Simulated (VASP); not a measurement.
These are HSE06 screened hybrid, VASP's PBE PAW potentials (set 64) (plane waves; VASP) values and carry that method's errors.

A VASP calculation is set up with these files.

### KPOINTS
```
Automatic mesh
0
G
  11 11 11
```

### POSCAR
```
LiCl
2.5164450
  0.0000000000   1.0000000000   1.0000000000
  1.0000000000   0.0000000000   1.0000000000
  1.0000000000   1.0000000000   0.0000000000
Li Cl
1 1
Direct
  0.0000000000   0.0000000000   0.0000000000
  0.5000000000   0.5000000000   0.5000000000
```

### INCAR
```
AEXX=0.25
ALGO=Normal
EDIFF=1E-6
ENCUT=400
GGA=PE
HFSCREEN=0.2
ISIF=2
ISMEAR=0
ISYM=3
LASPH=.TRUE.
LCHARG=.FALSE.
LHFCALC=.TRUE.
LREAL=.FALSE.
LWAVE=.FALSE.
NELM=100
PREC=Accurate
PRECFOCK=Fast
SIGMA=0.01
SYSTEM=LiCl
```

POTCAR, in this order: Li_sv Cl (PBE.64 set). Program: vasp_std.

What VASP printed:

### OSZICAR
```
       N       E                     dE             d eps       ncg     rms          rms(c)
DAV:   1    -0.127163076538E+03   -0.12716E+03   -0.36698E+03  1016   0.847E+02
DAV:   2    -0.172326647895E+03   -0.45164E+02   -0.43317E+02  1323   0.154E+02
DAV:   3    -0.173936453913E+03   -0.16098E+01   -0.16081E+01  1245   0.349E+01
DAV:   4    -0.173974892051E+03   -0.38438E-01   -0.38384E-01  1542   0.523E+00
DAV:   5    -0.859157553588E+01    0.16538E+03   -0.13954E+00  1033   0.998E+00    0.258E+00
DAV:   6    -0.850534694062E+01    0.86229E-01   -0.41812E-01  1088   0.408E+00    0.209E+00
DAV:   7    -0.851250115262E+01   -0.71542E-02   -0.66192E-02  1289   0.171E+00    0.161E+00
DAV:   8    -0.851518371368E+01   -0.26826E-02   -0.49996E-03  1456   0.564E-01    0.102E+00
DAV:   9    -0.851594795346E+01   -0.76424E-03   -0.76165E-04  1349   0.272E-01    0.570E-01
DAV:  10    -0.851638269394E+01   -0.43474E-03   -0.28452E-04  1279   0.173E-01    0.311E-01
DAV:  11    -0.851661650997E+01   -0.23382E-03   -0.99741E-05  1251   0.106E-01    0.171E-01
DAV:  12    -0.851673050583E+01   -0.11400E-03   -0.42628E-05  1229   0.691E-02    0.960E-02
DAV:  13    -0.851678601004E+01   -0.55504E-04   -0.19288E-05  1255   0.448E-02    0.551E-02
DAV:  14    -0.851681242717E+01   -0.26417E-04   -0.87585E-06  1222   0.295E-02    0.320E-02
DAV:  15    -0.851682477559E+01   -0.12348E-04   -0.38923E-06  1230   0.195E-02    0.187E-02
DAV:  16    -0.851683047138E+01   -0.56958E-05   -0.16708E-06  1172   0.127E-02    0.110E-02
DAV:  17    -0.851683309933E+01   -0.26280E-05   -0.73558E-07  1029   0.839E-03    0.652E-03
DAV:  18    -0.851683426862E+01   -0.11693E-05   -0.30195E-07   572   0.554E-03    0.397E-03
DAV:  19    -0.851683479615E+01   -0.52753E-06   -0.15836E-07   560   0.419E-03
   1 F= -.85168348E+01 E0= -.85168348E+01  d E =-.192733-113
```

### OUTCAR
```
------------------------ aborting loop because EDIFF is reached ----------------------------------------
  FORCE on cell =-STRESS in cart. coord.  units (eV):
  Direction    XX          YY          ZZ          XY          YZ          ZX
  --------------------------------------------------------------------------------------
  Total        0.1459092      0.1459092      0.1459092      0.0000000      0.0000000      0.0000000
  in kB        7.3350160      7.3350160      7.3350160      0.0000000      0.0000000      0.0000000
  external PRESSURE =       7.3350160 kB  Pullay stress =       0.0000000 kB
  volume of cell :       31.87
      direct lattice vectors                 reciprocal lattice vectors
     0.000000000  2.516445000  2.516445000    -0.198692997  0.198692997  0.198692997
     2.516445000  0.000000000  2.516445000     0.198692997 -0.198692997  0.198692997
     2.516445000  2.516445000  0.000000000     0.198692997  0.198692997 -0.198692997
  FREE ENERGIE OF THE ION-ELECTRON SYSTEM (eV)
  ---------------------------------------------------
  free  energy   TOTEN  =        -8.5168347962 eV

  energy  without entropy=       -8.5168347962  energy(sigma->0) =       -8.51683480

  exchange ACFDT corr.  =         0.00000000  see jH, gK, PRB 81, 115126
```
(Selected blocks of OUTCAR.)

At this cut-off the stress carries a Pulay error, which pulls relaxed volumes low.

The structure comes from a computed database's LiCl entry; how it stands against other phases isn't given here. The cell was not relaxed at this level. The run is one of a series of settings (KPOINTS 11×11×11 Γ-centred mesh against the base run), some of them coarse on purpose.
